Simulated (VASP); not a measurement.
VASP runs on HgI2 (space group P4_2/nmc) share one base input (LDA (Ceperley-Alder, Perdew-Zunger), plane waves, VASP's LDA PAW potentials (set 64)) and change the settings named in each case.

### POSCAR
```
HgI2
1
    4.4603900000     0.0000000000     0.0000000000
    0.0000000000     4.4603900000     0.0000000000
    0.0000000000     0.0000000000    12.8676500000
Hg I
2 4
Direct
  0.0000000000   0.0000000000   0.5000000000
  0.5000000000   0.5000000000   0.0000000000
  0.5000000000   0.0000000000   0.1368000000
  0.5000000000   0.0000000000   0.6368000000
  0.0000000000   0.5000000000   0.3632000000
  0.0000000000   0.5000000000   0.8632000000
```

INCAR:
```
! general
SYSTEM =HgI2
PREC   =Accurate
ENCUT  =300   ! plane-wave cut-off (eV)
LREAL  =.FALSE.
LASPH  =.TRUE.   ! aspherical one-centre terms

! electronic loop
EDIFF  =1E-6   ! SCF stop (eV)
NELM   =100   ! most electronic steps
ALGO   =Normal   ! blocked Davidson
LMAXMIX=6   ! l cut-off of mixed one-centre charges

! smearing
ISMEAR =0   ! Gaussian
SIGMA  =0.01

! ions
ISIF   =2   ! forces and stress, cell fixed

! output
LWAVE  =.FALSE.
LCHARG =.FALSE.
```

### KPOINTS
```
Automatic
0
Gamma
3 3 1
0 0 0
```

POTCAR, in this order: Hg I (LDA.64 set). Program: vasp_std.

```csv
change,E(σ→0) (eV/atom),pressure (GPa),largest force (eV/Å)
base run,-1.8745,-1.93,0.198
"GGA = PS, POTCAR Hg I (PBE.64 set)",-1.6079,-0.80,0.099
"GGA_COMPAT = .FALSE., LNONCOLLINEAR = .TRUE., LSORBIT = .TRUE., MAGMOM = 0.0 0.0 0.0 0.0 0.0 0.0 0.0 0.0 0.0 0.0 0.0 0.0 0.0 0.0 0.0 0.0 0.0 0.0, program vasp_ncl",-2.0728,-1.96,0.199
KPOINTS 1×1×1 Γ-centred mesh,-0.2944,8.22,1.235
```
 Energies of different potentials or functionals have different zeros. Unless said otherwise, spin-orbit coupling is left out, though it shifts the bands of the heavy elements here.

Left out are runs that ran out of time, are held back, or changed the cell or the kind of run, fixed moments of cells without a moment, rows past the twelfth, gaps on odd meshes, pressures of charged cells and columns that move by less than the noise.

The structure comes from a computed database's HgI2 entry. The cell was not relaxed at this level, forces remain on its atoms.
